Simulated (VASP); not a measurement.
Input:

```yaml
crystal:
  lattice:
    - [0.00000, 3.60989, 3.60989]
    - [3.60989, 0.00000, 3.60989]
    - [3.60989, 3.60989, 0.00000]
  atoms:
    - { symbol: K, position: [0.25000, 0.25000, 0.25000] }
    - { symbol: K, position: [0.75000, 0.75000, 0.75000] }
    - { symbol: S, position: [0.00000, 0.00000, 0.00000] }
```

Level of theory: optB88-vdW, VASP's PBE PAW potentials (set 64) (plane waves; VASP). Run with 520 eV cut-off, 5×5×5 Γ-centred mesh, Gaussian smearing of 0.050 eV, potentials K_sv S.

Task: Give the stress tensor in GPa (positive for a compressed cell).

Result: 
```
1.45  0.00  0.00
0.00  1.45  0.00
0.00  0.00  1.45
```
The pressure is its mean diagonal, 1.45 GPa.

The compound is K2S in the antifluorite structure. This cell is one point of a volume scan, at 0.94 of the reference volume.
